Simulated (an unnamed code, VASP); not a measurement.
**Hf2CO2: VASP beside the unnamed code**

```xyz
5
Lattice="3.2131 0.0000 0.0000 -1.6065 2.7826 0.0000 0.0000 0.0000 25.9800" Properties=species:S:1:pos:R:3 pbc="T T T"
O     0.0000    1.8551   13.7790
O     0.0000    0.0000   18.3956
Hf    0.0000    0.0000   14.7161
Hf    0.0000    1.8551   17.4544
C     1.6065    0.9275   16.0848
```

Alike in both runs: task single point; functional PBEsol; dispersion D4; k mesh 12 × 12 × 1; occupations gaussian, width 0.04 eV; no spin polarisation.

```csv
,VASP,unnamed code
version,VASP 6.6.1,unnamed code
potentials or method,"VASP PAW PBE potentials, release 64 (O, Hf_pv, C)","scalar-relativistic, plane waves, PAW"
plane-wave cutoff (eV),520,420
valence electrons in the cell,36,68
```

The unnamed code gave:

| Item | Value |
| --- | --- |
| gap on the k mesh at the Fermi level (eV) | 0.85 |
| least direct gap on the mesh (eV) | 2.00 |
| rms of the force components (eV/Å) | 0.019 |

Question: Which values does VASP return?

Answer: gap on the k mesh at the Fermi level (eV): 0.89; least direct gap on the mesh (eV): 2.01; rms of the force components (eV/Å): 0.066.

The two sets of potentials don't hold the same shells in valence. The unnamed code warned: «pseudo_functional_mismatch».

Caveats: the PAW data sets were made with another functional, which shifts forces and pressure a little (VASP); spin-orbit coupling is left out, which moves the levels of the heavy elements. Expect the measured gap to be larger: semilocal functionals such as PBEsol lack the derivative discontinuity.

Time and hardware:

- unnamed code: 9.5 s of wall time on 2 threads of an Intel Xeon 6975P-C (Granite Rapids), started by `dft run input.yaml --threads 2 --pin off --max-ram 5120MiB --backend cpu --events-out ev --progress --plain --runs-dir out`.

Each run was timed once on a shared host, so it is rough. A time includes anything else that the run computed. The unnamed code was a development build.
